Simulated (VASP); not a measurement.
# Lattice vibrations of MgI2

How does the lattice of MgI2 vibrate? The start is a cell from a database of measured crystal structures.

Calculated with VASP 6.6.1; LDA; plane waves and PAW (I, Mg).

The database entry behind the starting cell has ideal inner coordinates that were not refined, so it need not match the best structure at ambient conditions.

## (1) Set-up

Symmetry: P-3m1, No. 164, trigonal system. The conventional cell has a = 4.140 Å, b = 4.140 Å, c = 6.880 Å, α = 90.00°, β = 90.00°, γ = 120.00°. Nearest to I lie 3 Mg at 2.94 Å. Nearest to Mg lie 6 I at 2.94 Å. Farther neighbours and most contacts between anions are not listed.

## (2) Relax the host

Cell and atoms are relaxed first, so that later runs start from this functional's own cell.

INCAR reads:

```
SYSTEM = MgI2
PREC = Accurate
ENCUT = 350
EDIFF = 1E-06
NELM = 120
ISMEAR = 0
SIGMA = 0.05
LREAL = .FALSE.
ALGO = Normal
GGA = CA
NBANDS = 14
LORBIT = 11
LWAVE = .FALSE.
LCHARG = .FALSE.
KPAR = 4
LASPH = .TRUE.
IBRION = 2
NSW = 40
ISIF = 3
EDIFFG = -0.02
POTIM = 0.4
```

POSCAR reads:

```
MgI2
1.0
    4.1400000000      0.0000000000      0.0000000000
   -2.0700000000      3.5853451717      0.0000000000
    0.0000000000      0.0000000000      6.8800000000
I Mg
2 1
Direct
    0.6666666667      0.3333333333      0.7500000000
    0.3333333333      0.6666666667      0.2500000000
    0.0000000000      0.0000000000      0.0000000000
```

KPOINTS reads:

```
Automatic mesh
0
Gamma
5 5 3
0 0 0
```

PAW data sets: I and Mg (LDA family, release 64).

On the command line:

```console
$ mpirun -np 4 vasp_std
```

Output:

```text
[banner, memory and clock lines left out]
running    4 mpi-ranks, on    1 nodes
 distrk:  each k-point on    1 cores,    4 groups
 distr:  one band on    1 cores,    1 groups

 POSCAR found type information on POSCAR I Mg
 POSCAR found :  2 types and       3 ions
 LDA part: xc-table for (Slater(with rela. corr.)+CA(PZ))
 , standard interpolation
 POSCAR, INCAR and KPOINTS ok, starting setup
 FFT: planning ... GRIDC
 FFT: planning ... GRID_SOFT
 FFT: planning ... GRID
 WAVECAR not read
 entering main loop
       N       E                     dE             d eps       ncg     rms          rms(c)
DAV:   1     0.629370473276E+02    0.62937E+02   -0.46709E+03   336   0.646E+02
DAV:   2    -0.397855642422E+01   -0.66916E+02   -0.62187E+02   480   0.123E+02
DAV:   3    -0.913008811579E+01   -0.51515E+01   -0.51261E+01   432   0.391E+01
DAV:   4    -0.923091452402E+01   -0.10083E+00   -0.10082E+00   472   0.668E+00
DAV:   5    -0.923152667184E+01   -0.61215E-03   -0.61215E-03   456   0.510E-01    0.405E+00
DAV:   6    -0.908111768874E+01    0.15041E+00   -0.11593E-01   336   0.180E+00    0.272E+00
DAV:   7    -0.904314151951E+01    0.37976E-01   -0.10025E-01   378   0.160E+00    0.643E-01
DAV:   8    -0.904017492361E+01    0.29666E-02   -0.82324E-03   366   0.527E-01    0.246E-01
DAV:   9    -0.904009535851E+01    0.79565E-04   -0.97888E-04   438   0.177E-01    0.115E-01
DAV:  10    -0.904007620195E+01    0.19157E-04   -0.43772E-05   372   0.440E-02    0.424E-02
DAV:  11    -0.904007558374E+01    0.61821E-06   -0.52015E-06   420   0.136E-02
   1 F= -.90400756E+01 E0= -.90400756E+01  d E =-.904008E+01
 curvature:   0.00 expect dE= 0.000E+00 dE for cont linesearch  0.000E+00
 trial: gam= 0.00000 g(F)=  0.117E-01 g(S)=  0.701E-01 ort = 0.000E+00 (trialstep = 0.100E+01)
 search vector abs. value=  0.819E-01
 bond charge predicted
       N       E                     dE             d eps       ncg     rms          rms(c)
DAV:   1    -0.927529079387E+01   -0.23521E+00   -0.30539E+00   372   0.844E+00    0.228E+00
DAV:   2    -0.912412480267E+01    0.15117E+00   -0.21888E-01   336   0.262E+00    0.961E-01
DAV:   3    -0.909005876161E+01    0.34066E-01   -0.10631E-01   372   0.148E+00    0.649E-01
DAV:   4    -0.908954534743E+01    0.51341E-03   -0.22552E-03   420   0.323E-01    0.593E-01
DAV:   5    -0.908844649692E+01    0.10989E-02   -0.19835E-03   366   0.214E-01    0.110E-01
DAV:   6    -0.908842737819E+01    0.19119E-04   -0.13490E-04   384   0.699E-02    0.340E-02
DAV:   7    -0.908842335594E+01    0.40222E-05   -0.16073E-05   436   0.229E-02    0.234E-02
DAV:   8    -0.908842376021E+01   -0.40427E-06   -0.98505E-07   216   0.605E-03
   2 F= -.90884238E+01 E0= -.90884238E+01  d E =-.483482E-01
[...]
3 F= -.90895123E+01 E0= -.90895123E+01  d E =-.494367E-01
[...]
4 F= -.90894974E+01 E0= -.90894974E+01  d E =-.494218E-01
[...]
5 F= -.90896928E+01 E0= -.90896928E+01  d E =-.195356E-03
 trial-energy change:   -0.000195  1 .order   -0.000198   -0.000231   -0.000165
 step:   3.6220(harm=  3.6220)  dis= 0.00218  next Energy=    -9.089904 (dE=-0.406E-03)
 bond charge predicted
       N       E                     dE             d eps       ncg     rms          rms(c)
DAV:   1    -0.909091530475E+01   -0.12219E-02   -0.42318E-02   390   0.101E+00    0.127E-01
DAV:   2    -0.909020278341E+01    0.71252E-03   -0.11243E-03   396   0.231E-01    0.704E-02
DAV:   3    -0.908986710302E+01    0.33568E-03   -0.62539E-04   432   0.135E-01    0.238E-02
DAV:   4    -0.908986308277E+01    0.40202E-05   -0.60040E-05   378   0.420E-02    0.221E-02
DAV:   5    -0.908986158210E+01    0.15007E-05   -0.27841E-06   438   0.101E-02    0.104E-02
DAV:   6    -0.908986110879E+01    0.47332E-06   -0.95876E-07   186   0.544E-03
   6 F= -.90898611E+01 E0= -.90898611E+01  d E =-.363711E-03
 curvature:  -1.79 expect dE=-0.753E-04 dE for cont linesearch -0.468E-05
 trial: gam= 0.19467 g(F)=  0.778E-07 g(S)=  0.420E-04 ort =-0.241E-04 (trialstep = 0.155E+01)
 search vector abs. value=  0.411E-04
 reached required accuracy - stopping structural energy minimisation
```

The job ended after 14 s (4 MPI ranks of AMD EPYC 7R43, shared host; peak memory 0.5 GiB).

Lines that name or quote the potential files are left out of all logs, and their timing lines are given in words.

Parts of OUTCAR (step 2):

```text
ion  position               nearest neighbor table
   1  0.667  0.333  0.750-   3 2.94   3 2.94   3 2.94
   2  0.333  0.667  0.250-   3 2.94   3 2.94   3 2.94
   3  0.000  0.000  0.000-   1 2.94   2 2.94   1 2.94   2 2.94   1 2.94   2 2.94

  LATTYP: Found a hexagonal cell.
 ALAT       =     4.1400000000
 C/A-ratio  =     1.6618357488

 Subroutine GETGRP returns: Found 12 space group operations
 (whereof 12 operations were pure point group operations)

The static configuration has the point symmetry D_3d.

 Found     12 irreducible k-points:

   k-points           NKPTS =     12   k-points in BZ     NKDIM =     12   number of bands    NBANDS=     14

   dimension x,y,z NGX =    28 NGY =   28 NGZ =   42
   dimension x,y,z NGXF=    56 NGYF=   56 NGZF=   84

   ENCUT  =  350.0 eV  25.72 Ry    5.07 a.u.   6.32  6.32 10.49*2*pi/ulx,y,z

   NELECT =      16.0000    total number of electrons

 k-points in reciprocal lattice and weights: Automatic mesh
   0.00000000  0.00000000  0.00000000       0.013
   0.20000000 -0.00000000  0.00000000       0.080
   0.40000000  0.00000000  0.00000000       0.080
   0.20000000  0.20000000  0.00000000       0.080
   0.40000000  0.20000000  0.00000000       0.080
   0.00000000  0.00000000  0.33333333       0.027
   0.20000000 -0.00000000  0.33333333       0.080
   0.00000000  0.20000000  0.33333333       0.080
   0.40000000  0.00000000  0.33333333       0.080
   0.00000000  0.40000000  0.33333333       0.080
   0.20000000  0.20000000  0.33333333       0.160
   0.40000000  0.20000000  0.33333333       0.160

 average (electrostatic) potential at core
       1 -92.5293       2 -92.5293       3 -38.2347

 E-fermi :   3.0167

 k-point     1 :       0.0000    0.0000    0.0000
  band No.  band energies     occupation
    ...
      4       2.2676      2.00000
      5       2.2676      2.00000
      6       2.7041      2.00000
      7       2.7041      2.00000
      8       2.8122      2.00000
      9       6.4053      0.00000
     10       7.3792      0.00000
     11       9.4247      0.00000
     12       9.4247      0.00000
     13      10.1245      0.00000
    ...

 k-point     2 :       0.2000   -0.0000    0.0000
  band No.  band energies     occupation
    ...
      4       0.8316      2.00000
      5       1.4504      2.00000
      6       1.8166      2.00000
      7       2.6013      2.00000
      8       2.6226      2.00000
      9       7.4086      0.00000
     10       8.0332      0.00000
     11       9.0735      0.00000
     12       9.7148      0.00000
     13       9.8622      0.00000
    ...

 k-point     3 :       0.4000    0.0000    0.0000
  band No.  band energies     occupation
    ...
      4      -0.1775      2.00000
      5       0.4554      2.00000
      6       1.3156      2.00000
      7       1.9404      2.00000
      8       2.3252      2.00000
      9       6.4305      0.00000
     10       7.9979      0.00000
     11       8.1601      0.00000
     12       9.6449      0.00000
     13      10.6591      0.00000
    ...

  Total       -0.0342031     -0.0342031     -0.0304444      0.0000000      0.0000000     -0.0000000
  in kB       -0.5685340     -0.5685340     -0.5060568      0.0000000      0.0000000     -0.0000000
  external PRESSURE =      -0.5477083 kB  Pullay stress =       0.0000000 kB

  energy-cutoff  :      350.00
  volume of cell :       96.39
      direct lattice vectors                 reciprocal lattice vectors
     4.078458532  0.000000000 -0.000000000     0.245190675  0.141560902 -0.000000000
    -2.039229266  3.532048697 -0.000000000    -0.000000000  0.283121804  0.000000000
     0.000000000  0.000000000  6.691083123     0.000000000  0.000000000  0.149452634

 POSITION                                       TOTAL-FORCE (eV/Angst)
 -----------------------------------------------------------------------------------
      2.03923      1.17735      5.03733        -0.000000     -0.000000     -0.001004
     -0.00000      2.35470      1.65375         0.000000      0.000000      0.001004
     -0.00000      0.00000     -0.00000         0.000000     -0.000000      0.000000
 -----------------------------------------------------------------------------------
    total drift:                                0.000000     -0.000000      0.000000

  FREE ENERGIE OF THE ION-ELECTRON SYSTEM (eV)
  ---------------------------------------------------
  free  energy   TOTEN  =        -9.0898611088 eV

  energy  without entropy=       -9.0898611088  energy(sigma->0) =       -9.08986111

 reached required accuracy - stopping structural energy minimisation

 total charge
# of ion       s       p       d       tot
------------------------------------------
    1        1.511   2.826   0.015   4.352
    2        1.511   2.826   0.015   4.352
    3        0.149   0.127   0.032   0.308
--------------------------------------------------
tot          3.171   5.779   0.062   9.012

[... 3 further parts left out ...]
```

CONTCAR:

```
MgI2
   1.00000000000000
     4.0784585316876605    0.0000000000000000   -0.0000000000000000
    -2.0392292658438302    3.5320486967538645   -0.0000000000000000
     0.0000000000000000    0.0000000000000000    6.6910831227316665
  I               Mg
     2     1
Direct
     0.6666666667000030    0.3333333332999970    0.7528421568004058
     0.3333333332999970    0.6666666667000030    0.2471578431995941
     0.0000000000000000    0.0000000000000000    0.0000000000000000
```

The gap is read on the k-mesh alone, so it is an upper bound where the band edges lie off the mesh. The run keeps the 12 symmetry operations of its start, so it cannot find a distortion of lower symmetry.

Relaxation path:

| step | energy less that of the first step (eV) | largest force (eV/Å) | pressure (GPa) | volume (Å³) |
| --- | --- | --- | --- | --- |
| 1 | 0.0000 | 0.3901 | -2.10 | 102.12 |
| 2 | -0.0483 | 0.0724 | -0.32 | 96.95 |
| 3 | -0.0494 | 0.0115 | 0.04 | 96.08 |
| 4 | -0.0494 | 0.0202 | 0.00 | 96.20 |
| 5 | -0.0496 | 0.0141 | -0.03 | 96.25 |
| 6 | -0.0498 | 0.0010 | -0.05 | 96.39 |

```
conventional cell, symmetrised  before  after  change
                         a (Å)   4.140  4.078  -1.5 %
                         b (Å)   4.140  4.078  -1.5 %
                         c (Å)   6.880  6.691  -2.7 %
              volume (Å³/atom)   34.04  32.13  -5.6 %
```

The atoms that moved most (Å, as changes of fractional coordinates times the final cell):

```csv
atom,dx,dy,dz,length
I1,0.000,0.000,0.019,0.019
I2,0.000,0.000,-0.019,0.019
```

Final coordinates:

```cif
data_structure
_symmetry_space_group_name_H-M 'P 1'
_symmetry_Int_Tables_number 1
_cell_length_a 4.0785
_cell_length_b 4.0785
_cell_length_c 6.6911
_cell_angle_alpha 90.000
_cell_angle_beta 90.000
_cell_angle_gamma 120.000
_cell_volume 96.39
loop_
_atom_site_label
_atom_site_type_symbol
_atom_site_fract_x
_atom_site_fract_y
_atom_site_fract_z
_atom_site_occupancy
I1 I 0.66667 0.33333 0.75284 1
I2 I 0.33333 0.66667 0.24716 1
Mg3 Mg 0.00000 0.00000 0.00000 1
```

A gap read on the k-mesh alone can miss the band edges.

This step gave:

```
electronic cycles                               : 39
electrons                                       : 16
free energy (TOTEN)                             : -9.090 eV
Fermi energy                                    : 3.017 eV
pressure                                        : -0.05477 GPa
labelled metallic, from the levels on this mesh : no
gap on the k-mesh                               : 3.356 eV
least direct gap on the k-mesh                  : 3.593 eV
```

The run ended after 6 ionic steps, 0.050 eV below its first step, once forces and stress met EDIFFG = -0.02.

## (3) Relax the host again, on a new basis

The volume changed by more than 5 %, so the plane waves of the start no longer fit; a second relaxation removes that error.

INCAR: that of step 2 with these lines changed.

```diff
@@ -17,3 +17,3 @@
 IBRION = 2
-NSW = 40
+NSW = 30
 ISIF = 3
```

POSCAR reads:

```
MgI2
1.0
    4.0784585317      0.0000000000      0.0000000000
   -2.0392292658      3.5320486968      0.0000000000
    0.0000000000      0.0000000000      6.6910831227
I Mg
2 1
Direct
    0.6666666667      0.3333333333      0.7528421568
    0.3333333333      0.6666666667      0.2471578432
    0.0000000000      0.0000000000      0.0000000000
```

KPOINTS is that of step 2.

On the command line:

```console
$ mpirun -np 4 vasp_std
```

Output:

```text
[... set-up lines as in an earlier step ...]
 entering main loop
       N       E                     dE             d eps       ncg     rms          rms(c)
DAV:   1     0.631821081502E+02    0.63182E+02   -0.47426E+03   336   0.663E+02
DAV:   2    -0.433535691747E+01   -0.67517E+02   -0.62146E+02   478   0.119E+02
DAV:   3    -0.915837362510E+01   -0.48230E+01   -0.47997E+01   444   0.386E+01
DAV:   4    -0.924792998387E+01   -0.89556E-01   -0.89550E-01   456   0.634E+00
DAV:   5    -0.924836900100E+01   -0.43902E-03   -0.43902E-03   444   0.433E-01    0.443E+00
DAV:   6    -0.912419294861E+01    0.12418E+00   -0.10202E-01   348   0.164E+00    0.290E+00
DAV:   7    -0.909193863682E+01    0.32254E-01   -0.10122E-01   384   0.160E+00    0.558E-01
DAV:   8    -0.908915624539E+01    0.27824E-02   -0.84952E-03   360   0.523E-01    0.224E-01
DAV:   9    -0.908911894463E+01    0.37301E-04   -0.67105E-04   426   0.149E-01    0.106E-01
DAV:  10    -0.908910712631E+01    0.11818E-04   -0.34935E-05   396   0.391E-02    0.376E-02
DAV:  11    -0.908910662103E+01    0.50528E-06   -0.24592E-06   372   0.102E-02
   1 F= -.90891066E+01 E0= -.90891066E+01  d E =-.908911E+01
 curvature:   0.00 expect dE= 0.000E+00 dE for cont linesearch  0.000E+00
 trial: gam= 0.00000 g(F)=  0.128E-06 g(S)=  0.594E-04 ort = 0.000E+00 (trialstep = 0.100E+01)
 search vector abs. value=  0.595E-04
 reached required accuracy - stopping structural energy minimisation
```

Wall time 4.6 s (4 MPI ranks); peak memory 0.48 GiB.

OUTCAR, selected parts (step 3):

```text
  LATTYP: Found a hexagonal cell.
 ALAT       =     4.0784585317
 C/A-ratio  =     1.6405911868

The static configuration has the point symmetry D_3d.

 Found     12 irreducible k-points:

   ENCUT  =  350.0 eV  25.72 Ry    5.07 a.u.   6.22  6.22 10.21*2*pi/ulx,y,z

   NELECT =      16.0000    total number of electrons

 E-fermi :   3.0168

 k-point     1 :       0.0000    0.0000    0.0000
  band No.  band energies     occupation
    ...
      4       2.2680      2.00000
      5       2.2680      2.00000
      6       2.7044      2.00000
      7       2.7044      2.00000
      8       2.8124      2.00000
      9       6.4055      0.00000
     10       7.3794      0.00000
     11       9.4251      0.00000
     12       9.4251      0.00000
     13      10.1246      0.00000
    ...

 k-point     2 :       0.2000    0.0000    0.0000
  band No.  band energies     occupation
    ...
      4       0.8319      2.00000
      5       1.4506      2.00000
      6       1.8169      2.00000
      7       2.6016      2.00000
      8       2.6228      2.00000
      9       7.4089      0.00000
     10       8.0333      0.00000
     11       9.0737      0.00000
     12       9.7150      0.00000
     13       9.8625      0.00000
    ...

  Total       -0.0390483     -0.0390483     -0.0395576     -0.0000000      0.0000000     -0.0000000
  in kB       -0.6490732     -0.6490732     -0.6575392     -0.0000000      0.0000000     -0.0000000
  external PRESSURE =      -0.6518952 kB  Pullay stress =       0.0000000 kB

  energy-cutoff  :      350.00
  volume of cell :       96.39
      direct lattice vectors                 reciprocal lattice vectors
     4.078458532  0.000000000  0.000000000     0.245190675  0.141560902  0.000000000
    -2.039229266  3.532048697  0.000000000     0.000000000  0.283121804  0.000000000
     0.000000000  0.000000000  6.691083123     0.000000000  0.000000000  0.149452634

 POSITION                                       TOTAL-FORCE (eV/Angst)
 -----------------------------------------------------------------------------------
      2.03923      1.17735      5.03733        -0.000000      0.000000     -0.001288
     -0.00000      2.35470      1.65375         0.000000     -0.000000      0.001288
      0.00000      0.00000      0.00000         0.000000      0.000000      0.000000
 -----------------------------------------------------------------------------------
    total drift:                                0.000000     -0.000000     -0.000000

  FREE ENERGIE OF THE ION-ELECTRON SYSTEM (eV)
  ---------------------------------------------------
  free  energy   TOTEN  =        -9.0891066210 eV

  energy  without entropy=       -9.0891066210  energy(sigma->0) =       -9.08910662

[... 5 parts as in an earlier step ...]

[... 7 further parts left out ...]
```

CONTCAR:

```
MgI2
   1.00000000000000
     4.0784585316999999    0.0000000000000000    0.0000000000000000
    -2.0392292658000000    3.5320486968000000    0.0000000000000000
     0.0000000000000000    0.0000000000000000    6.6910831227000003
  I               Mg
     2     1
Direct
     0.6666666667000030    0.3333333332999970    0.7528421567999999
     0.3333333332999970    0.6666666667000030    0.2471578432000001
     0.0000000000000000    0.0000000000000000    0.0000000000000000
```

Little changed from the start: no atom moved by 0.005 Å and no cell edge by 0.1 %.

Numbers from this step:

```yaml
electronic_cycles: 11
free_energy_toten: -9.089 eV
pressure: -0.06519 GPa
```

The start already met the threshold, so nothing moved.

(Continued in part 2 of 5.)

[Lines on the potential files, build, host, timing and source positions are cut from VASP's logs without a mark.]

[Logs are printed without paths, hosts, clocks, repeated set-up lines and the standing remarks that a program may print on its own settings, such as how far it seeks lower states.]

[Hosts, paths, dates, database ids (printed as entryN), source tags and the programs' standing remarks are cut or masked in the printed files.]

[Runs that stopped without an error message from VASP are left out.]
